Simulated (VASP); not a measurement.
Input:

```xyz
4
Lattice="1.8001 -3.1179 0.0000 1.8001 3.1179 0.0000 0.0000 0.0000 5.4506" Properties=species:S:1:pos:R:3 pbc="T T T"
Mn     0.0000     0.0000     2.7253
Mn     0.0000     0.0000     0.0000
As     1.8001     1.0393     1.3627
As     1.8001    -1.0393     4.0880
```
Starting moments (μB, in the order of the record's atoms Mn Mn As As): 2.9 2.9 -0.1 -0.1.

Computed with revTPSS meta-GGA, VASP's PBE PAW potentials (set 64) (plane waves; VASP). Run with 520 eV cut-off, 11×11×7 Γ-centred mesh, tetrahedra with Blöchl corrections, potentials Mn_pv As.

Tabulate the total density of states (states/eV per cell) against energy (eV; zero at the valence-band maximum or, without a gap, the Fermi level).

```
E (eV) | DOS (states/eV)
    -9.98 |  0.00
    -9.38 |  0.00
    -8.90 |  0.00
    -8.30 |  0.00
    -7.70 |  0.00
    -7.22 |  0.00
    -6.62 | #### 0.69
    -6.02 | ############# 2.45
    -5.54 | ############ 2.26
    -4.94 | ######### 1.60
    -4.34 | ################## 3.44
    -3.86 | ######################### 4.59
    -3.26 | ################## 3.42
    -2.66 | ########################## 4.79
    -2.18 | ############################## 5.61
    -1.58 | ########## 1.93
    -0.98 | ########### 2.09
    -0.50 | ############ 2.26
     0.10 | ############## 2.70
     0.70 | ############################# 5.47
     1.18 | ################ 3.03
     1.78 | ############### 2.80
     2.38 | ################## 3.45
     2.86 | ######## 1.47
     3.46 | ######### 1.60
```
Within 2 eV below the Fermi level the largest weight inside VASP's projection spheres is Mn d.

The compound is MnAs in the NiAs type structure. It was relaxed first, which changed the volume by -10 %.
